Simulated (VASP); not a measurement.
The system is Ti3Cd.

```
CELL_PARAMETERS angstrom
3.16957 0.00000 0.00000
-1.58478 2.74493 0.00000
0.00000 0.00000 10.07810
ATOMIC_POSITIONS crystal
Ti 0.00000 0.00000 0.50000
Ti 0.66667 0.33333 0.26203
Ti 0.66667 0.33333 0.73797
Cd 0.00000 0.00000 0.00000
```

The cell was built by a generator and needn't be a form met in nature.

```yaml
Program: VASP 6.6.1
Task: relaxation of cell and atoms
Functional: PBE
Potentials_or_basis: VASP PAW PBE potentials, release 64 (Ti_sv, Cd)
Cutoff: 600 eV
k_mesh: 10 × 10 × 3
Occupations: methfessel-paxton, width 0.2 eV
Spin: no spin polarisation
```

At the start: pressure -12.1 GPa; volume 21.92 Å³/atom.

Q: Where does the relaxation end?

A: Over 10 steps the energy falls by 165.4 meV/atom and the volume is 18.33 Å³/atom (-16.4 %); space group P-6m2 (No. 187, to 0.05 Å).

The path:
```tsv
step	energy change (eV)	largest force (eV/Å)	pressure (GPa)	volume (Å³)
1	0.0000	0.4904	-12.10	87.68
2	-0.5366	0.0094	8.03	68.31
3	-0.6536	0.1571	0.19	73.20
4	-0.6534	0.1656	-0.15	73.47
5	-0.6595	0.1086	-0.25	73.48
6	-0.6606	0.0804	-0.22	73.48
7	-0.6606	0.0724	-0.20	73.48
8	-0.6612	0.0359	0.18	73.21
9	-0.6612	0.0314	0.19	73.19
10	-0.6615	0.0112	0.08	73.34
```

Final structure:
```
Ti Cd
1.0
     2.96854    0.00000    0.00000
    -1.48427    2.57083    0.00000
     0.00000    0.00000    9.60960
Ti Cd
3 1
Cartesian
  2.9685 0.0000 4.8048
  1.4843 0.8569 2.5540
  1.4843 0.8569 7.0556
  2.9685 0.0000 0.0000
```

Caveat: the volume moved by over 15 % at a fixed basis, so the end points are rough.

Time and hardware: the PBE cell relaxation behind this (4 atoms in its input) took 37 min on one MPI rank of Intel Xeon Platinum 8488C (Sapphire Rapids). The command was `mpirun -np 1 vasp_std > vasp.out`. The host was shared, so the time is rough.
